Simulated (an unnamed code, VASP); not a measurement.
# Te2MoPtSeS (1T-PtSSe under 2H-MoTe2, AC): VASP beside the unnamed code

One calculation is typed for both programs; each brings its own data sets. How far apart do they land? The cell is taken from a series of runs on this material, whose earlier steps may have relaxed, scaled, displaced or heated it; both programs get it as it stands.

Main program and level: unnamed code; plane waves, with VASP 6.6.1 beside it; PBE with D3(BJ).

## 1. Starting point

The cell holds 6 atoms: 1 Se, 1 Pt, 1 S, 2 Te and 1 Mo. Cell: a = 3.566 Å, b = 3.566 Å, c = 27.140 Å, α = 90.0°, β = 90.0°, γ = 120.0°. Vacuum lies along c.

## 2. VASP: single point, PBE with D3(BJ)

A single point takes one fixed geometry, so differences don't come from the geometry; what else differs is listed under the comparison.

Lines of VASP's logs that name or quote its potential files are left out.

Input file INCAR:

```
SYSTEM = Te2MoPtSeS
PREC = Accurate
ENCUT = 400
EDIFF = 1E-06
NELM = 120
ISMEAR = -1
SIGMA = 0.02585
LREAL = .FALSE.
ALGO = Normal
GGA = PE
IVDW = 12
NBANDS = 30
LASPH = .TRUE.
LORBIT = 11
LWAVE = .FALSE.
LCHARG = .FALSE.
ISIF = 2
LDIPOL = .TRUE.
IDIPOL = 3
DIPOL = 0.5 0.5 0.49
LVHAR = .TRUE.
GGA_COMPAT = .FALSE.
EFERMI = MIDGAP
NELMDL = -8
KPAR = 2
```

Input file POSCAR:

```
Te2MoPtSeS
1.0
    3.5661945079      0.0000000000      0.0000000000
   -1.7830972539      3.0884150387      0.0000000000
    0.0000000000      0.0000000000     27.1404617278
Se Pt S Te Mo
1 1 1 2 1
Direct
    0.6666666667      0.3333333333      0.3316082125
    0.0000000000      1.0000000000      0.3829755411
    0.3333333334      0.6666666666      0.4288485820
    0.0000000000      1.0000000000      0.5363904507
    0.0000000000      1.0000000000      0.6683917875
    0.6666666667      0.3333333333      0.6022968223
```

Input file KPOINTS:

```
Automatic mesh
0
Gamma
18 18 1
0 0 0
```

The projector-augmented-wave data sets are Se, Pt, S, Te and Mo_sv (PBE family, release 64).

Run with:

```
$ mpirun -np 2 vasp_std
```

Numbers of over 12 decimals in the logs are rounded to 6 here.

Log:

```text
[banner, memory and clock lines left out]
running    2 mpi-ranks, on    1 nodes
 distrk:  each k-point on    1 cores,    2 groups
 distr:  one band on    1 cores,    1 groups

 POSCAR found type information on POSCAR SePtS TeMo
 POSCAR found :  5 types and       6 ions
 LDA part: xc-table for (Slater+PW92), standard interpolation
 POSCAR, INCAR and KPOINTS ok, starting setup
 FFT: planning ... GRIDC
 FFT: planning ... GRID_SOFT
 FFT: planning ... GRID
 WAVECAR not read
 entering main loop
       N       E                     dE             d eps       ncg     rms          rms(c)
DAV:   1     0.275205210585E+03    0.27521E+03   -0.19558E+04  2812   0.105E+03
DAV:   2    -0.105069720239E+02   -0.28571E+03   -0.27663E+03  2912   0.230E+02
DAV:   3    -0.335922479652E+02   -0.23085E+02   -0.22334E+02  2732   0.629E+01
DAV:   4    -0.344768717835E+02   -0.88462E+00   -0.86991E+00  3176   0.123E+01
DAV:   5    -0.344960565520E+02   -0.19185E-01   -0.19117E-01  2724   0.183E+00
DAV:   6    -0.344968817757E+02   -0.82522E-03   -0.82502E-03  3216   0.341E-01
DAV:   7    -0.344969006270E+02   -0.18851E-04   -0.18848E-04  2810   0.512E-02
DAV:   8    -0.344969014902E+02   -0.86318E-06   -0.86319E-06  2404   0.919E-03    0.215E+01
DAV:   9    -0.332011152613E+02    0.12958E+01   -0.86284E+00  2314   0.230E+01    0.123E+01
DAV:  10    -0.330295451431E+02    0.17157E+00   -0.34658E+00  2286   0.145E+01    0.605E+00
DAV:  11    -0.327653209168E+02    0.26422E+00   -0.77596E-01  2298   0.621E+00    0.215E+00
DAV:  12    -0.327332368208E+02    0.32084E-01   -0.14495E-01  2580   0.358E+00    0.876E-01
DAV:  13    -0.327328855713E+02    0.35125E-03   -0.29603E-02  2546   0.147E+00    0.546E-01
DAV:  14    -0.327310403509E+02    0.18452E-02   -0.56602E-03  2526   0.683E-01    0.273E-01
[...]
DAV:  21    -0.327308442250E+02   -0.36069E-04   -0.12620E-05  2376   0.974E-03    0.610E-03
DAV:  22    -0.327308573750E+02   -0.13150E-04   -0.11089E-06  1892   0.479E-03    0.360E-03
DAV:  23    -0.327308769503E+02   -0.19575E-04   -0.36257E-06  1882   0.467E-03    0.170E-03
DAV:  24    -0.327308862636E+02   -0.93133E-05   -0.44671E-07  1728   0.197E-03    0.952E-04
DAV:  25    -0.327308949629E+02   -0.86993E-05   -0.21583E-07  1590   0.134E-03    0.100E-03
DAV:  26    -0.327308974760E+02   -0.25131E-05   -0.62995E-08  1416   0.114E-03    0.685E-04
DAV:  27    -0.327308996685E+02   -0.21925E-05   -0.13475E-07  1546   0.884E-04    0.412E-04
DAV:  28    -0.327308999791E+02   -0.31064E-06   -0.15910E-08  1194   0.413E-04
   1 F= -.35205809E+02 E0= -.35205803E+02  d E =-.103140E-04
```

Parts of OUTCAR (step 2):

```text
ion  position               nearest neighbor table
   1  0.667  0.333  0.332-   2 2.49   2 2.49   2 2.49
   2  0.000  0.000  0.383-   3 2.41   3 2.41   3 2.41   1 2.49   1 2.49   1 2.49
   3  0.333  0.667  0.429-   2 2.41   2 2.41   2 2.41
   4  0.000  0.000  0.536-   6 2.73   6 2.73   6 2.73   5 3.58
   5  0.000  0.000  0.668-   6 2.73   6 2.73   6 2.73   4 3.58
   6  0.667  0.333  0.602-   4 2.73   4 2.73   4 2.73   5 2.73   5 2.73   5 2.73

  LATTYP: Found a hexagonal cell.
 ALAT       =     3.5661945079
 C/A-ratio  =     7.6104827338

 Subroutine GETGRP returns: Found  6 space group operations
 (whereof  6 operations were pure point group operations)

The static configuration has the point symmetry C_3v.

 Found     37 irreducible k-points:

   k-points           NKPTS =     37   k-points in BZ     NKDIM =     37   number of bands    NBANDS=     30

   dimension x,y,z NGX =    24 NGY =   24 NGZ =  180
   dimension x,y,z NGXF=    48 NGYF=   48 NGZF=  360

   ENCUT  =  400.0 eV  29.40 Ry    5.42 a.u.   5.82  5.82 44.26*2*pi/ulx,y,z

   NELECT =      48.0000    total number of electrons

 k-points in reciprocal lattice and weights: Automatic mesh
   0.00000000  0.00000000  0.00000000       0.003
   0.05555556 -0.00000000  0.00000000       0.019
   0.11111111 -0.00000000  0.00000000       0.019
   0.16666667 -0.00000000  0.00000000       0.019
   0.22222222 -0.00000000  0.00000000       0.019
   0.27777778  0.00000000  0.00000000       0.019
   0.33333333  0.00000000  0.00000000       0.019
   0.38888889 -0.00000000  0.00000000       0.019
   0.44444444 -0.00000000  0.00000000       0.019
[...]
0.33333333  0.27777778  0.00000000       0.037
   0.33333333  0.33333333  0.00000000       0.006

 dipolmoment           0.000000      0.000000      0.020391 electrons x Angstroem

 average (electrostatic) potential at core
       1 -58.4257       2 -74.5375       3 -91.6794       4 -93.4756       5 -93.4495
       6 -80.7689

 E-fermi :   0.9288

 k-point     1 :       0.0000    0.0000    0.0000
  band No.  band energies     occupation
    ...
     20      -0.4195      2.00000
     21      -0.2835      2.00000
     22      -0.2530      2.00000
     23      -0.2530      2.00000
     24       0.6706      1.99991
     25       2.7293      0.00000
     26       2.7293      0.00000
     27       3.6833      0.00000
     28       3.6833      0.00000
     29       3.9699      0.00000
    ...

 k-point     2 :       0.0556   -0.0000    0.0000
  band No.  band energies     occupation
    ...
     20      -0.4100      2.00000
     21      -0.3849      2.00000
     22      -0.3062      2.00000
     23      -0.0474      2.00000
     24       0.7008      1.99970
     25       2.4911      0.00000
     26       2.6713      0.00000
     27       3.5024      0.00000
     28       3.7238      0.00000
     29       3.7282      0.00000
    ...

 k-point     3 :       0.1111   -0.0000    0.0000
  band No.  band energies     occupation
    ...
     20      -0.4825      2.00000
     21      -0.4549      2.00000
     22      -0.3701      2.00000
     23       0.0658      2.00000
     24       0.6959      1.99976
     25       1.9912      0.00000
     26       2.5298      0.00000
     27       3.1226      0.00000
     28       3.2557      0.00000
     29       3.6365      0.00000
    ...

 Edisp (eV)   -2.47491

  Total      -0.16607    -0.16607    -0.12264    -0.00000     0.00000    -0.00000
  in kB      -0.89010    -0.89010    -0.65734    -0.00000     0.00000    -0.00000
  external pressure =       -0.81 kB  Pullay stress =        0.00 kB

  energy-cutoff  :      400.00
  volume of cell :      298.92
      direct lattice vectors                 reciprocal lattice vectors
     3.566194508  0.000000000  0.000000000     0.280410953  0.161895339  0.000000000
    -1.783097254  3.088415039  0.000000000     0.000000000  0.323790678  0.000000000
     0.000000000  0.000000000 27.140461728     0.000000000  0.000000000  0.036845357

 POSITION                                       TOTAL-FORCE (eV/Angst)
 -----------------------------------------------------------------------------------
      1.78310      1.02947      9.00000         0.000000     -0.000000      0.004115
      0.00000      0.00000     10.39413        -0.000000      0.000000      0.023216
      0.00000      2.05894     11.63915        -0.000000      0.000000     -0.030449
      0.00000      0.00000     14.55788        -0.000000      0.000000     -0.014667
      0.00000      0.00000     18.14046         0.000000      0.000000      0.013732
      1.78310      1.02947     16.34661        -0.000000     -0.000000      0.004054
 -----------------------------------------------------------------------------------
    total drift:                               -0.000001      0.000000      0.000395

  FREE ENERGIE OF THE ION-ELECTRON SYSTEM (eV)
  ---------------------------------------------------
  free  energy   TOTEN  =       -35.2058085492 eV

  energy  without entropy=      -35.2057982351  energy(sigma->0) =      -35.20580339

 vacuum level on the upper side and lower side of the slab         5.580         5.245

 total charge
# of ion       s       p       d       tot
------------------------------------------
    1        1.478   2.275   0.061   3.814
    2        0.688   0.745   8.005   9.438
    3        1.364   2.268   0.000   3.632
    4        1.389   1.967   0.062   3.418
    5        1.383   1.976   0.059   3.418
    6        2.252   6.143   3.968  12.363
--------------------------------------------------
tot          8.554  15.374  12.154  36.083

[... 3 further parts left out ...]
```

This run has no spin polarisation, so a moment on Mo, if there is one, isn't seen.

(Continued in part 2 of 2.)

[Lines on the potential files, build, host, timing and source positions are cut from VASP's logs without a mark.]

[Logs are printed without paths, hosts, clocks, repeated set-up lines and the standing remarks that a program may print on its own settings, such as how far it seeks lower states.]

[Hosts, paths, dates, database ids (printed as entryN), source tags and the programs' standing remarks are cut or masked in the printed files.]

[VASP runs that did not converge can be left out without a line of their own.]
